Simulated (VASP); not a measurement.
These are SCAN meta-GGA, VASP's PBE PAW potentials (set 64) (plane waves; VASP 6.6.1) values and carry that method's errors.

A VASP calculation is set up with these files.

INCAR:
```
# general
SYSTEM   =  BaSnO3
PREC     =  Accurate
ENCUT    =  520   # plane-wave cut-off (eV)
LREAL    =  .False.
LASPH    =  .True.   # aspherical one-centre terms

# electronic loop
EDIFF    =  1E-7   # SCF stop (eV)
NELM     =  100
ALGO     =  Normal   # blocked Davidson
LMAXMIX  =  4   # l cut-off of mixed one-centre charges
LMIXTAU  =  .True.

# smearing
ISMEAR   =  -5

# functional
METAGGA  =  SCAN

# ions
ISIF     =  2   # forces and stress, cell fixed

# output
LWAVE    =  .False.
LCHARG   =  .False.
LORBIT   =  11   # lm-projected
NEDOS    =  601

# other
LEFG     =  .True.
```

KPOINTS:
```
Automatic mesh
0
Gamma
6 6 6
0 0 0
```

**POSCAR**
```
BaSnO3
4.13580
  0.9999999972   0.0000000000   0.0000000000
  0.0000000000   0.9999999972   0.0000000000
  0.0000000000   0.0000000000   0.9999999972
Ba Sn O
1 1 3
Cart
  0.0000000000   0.0000000000   0.0000000000
  0.4999999986   0.4999999986   0.4999999986
  0.4999999986   0.0000000000   0.4999999986
  0.0000000000   0.4999999986   0.4999999986
  0.4999999986   0.4999999986   0.0000000000
```

File KPOINTS_OPT:
```
k-points along high-symmetry lines
10
Line-mode
Reciprocal
  0.000000   0.000000   0.000000 ! GAMMA
  0.000000   0.500000   0.000000 ! X

  0.000000   0.500000   0.000000 ! X
  0.500000   0.500000   0.000000 ! M

  0.500000   0.500000   0.000000 ! M
  0.000000   0.000000   0.000000 ! GAMMA

  0.000000   0.000000   0.000000 ! GAMMA
  0.500000   0.500000   0.500000 ! R

  0.500000   0.500000   0.500000 ! R
  0.000000   0.500000   0.000000 ! X

  0.500000   0.500000   0.500000 ! R
  0.500000   0.500000   0.000000 ! M
```

POTCAR, in this order: Ba_sv Sn_d O (PBE.64 set). Program: vasp_std.

Unless said otherwise, spin-orbit coupling is left out, though it shifts the bands of the heavy elements here.

### Question
What does the run give for the energy per atom (σ→0), band gap (over mesh and band path)?

### Answer

```json
{
  "energy per atom (σ→0)": "-21.249 eV/atom",
  "band gap (over mesh and band path)": "1.39 eV"
}
```

### OSZICAR
```
...
DAV:  19    -0.106246246783E+03    0.16662E-05   -0.46016E-07  1103   0.744E-03    0.129E-03
DAV:  20    -0.106246249886E+03   -0.31027E-05   -0.14721E-06  1054   0.138E-02    0.535E-04
DAV:  21    -0.106246250308E+03   -0.42205E-06   -0.25830E-07   876   0.584E-03    0.212E-04
DAV:  22    -0.106246250351E+03   -0.43352E-07   -0.18740E-08   597   0.143E-03
   1 F= -.10624625E+03 E0= -.10624625E+03  d E =0.000000E+00
       N       E                     dE             ncg
       N       E                     dE             ncg
       N       E                     dE             ncg
```

The compound is BaSnO3 in the cubic perovskite structure. It was relaxed first.
